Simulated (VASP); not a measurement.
Here is the system:

```xyz
3
Lattice="2.0234 -3.5046 0.0000 2.0234 3.5046 0.0000 0.0000 0.0000 5.4815" Properties=species:S:1:pos:R:3 pbc="T T T"
Te     2.0234     1.1682     1.3664
Te     2.0234    -1.1682     4.1150
Pt     2.0234    -3.5046     0.0000
```

Calculation: r2SCAN meta-GGA, VASP's PBE PAW potentials (set 64) (plane waves; VASP). Run with 400 eV cut-off, 10×10×6 Γ-centred mesh, tetrahedra with Blöchl corrections, potentials Te Pt.

The cores are frozen, which limits the accuracy of field gradients.

Question: Give the principal components of the electric field gradient (V/Å²) and the asymmetry η at each nucleus.

Answer: 
```csv
atom,Vxx,Vyy,Vzz,η
Te1,15.2,15.2,-30.4,0.00
Te2,15.2,15.2,-30.4,0.00
Pt3,-60.0,-60.0,119.9,0.00
```

The compound is PtTe2 in the 1T layered structure. It was relaxed first, which changed the volume by +6 %.
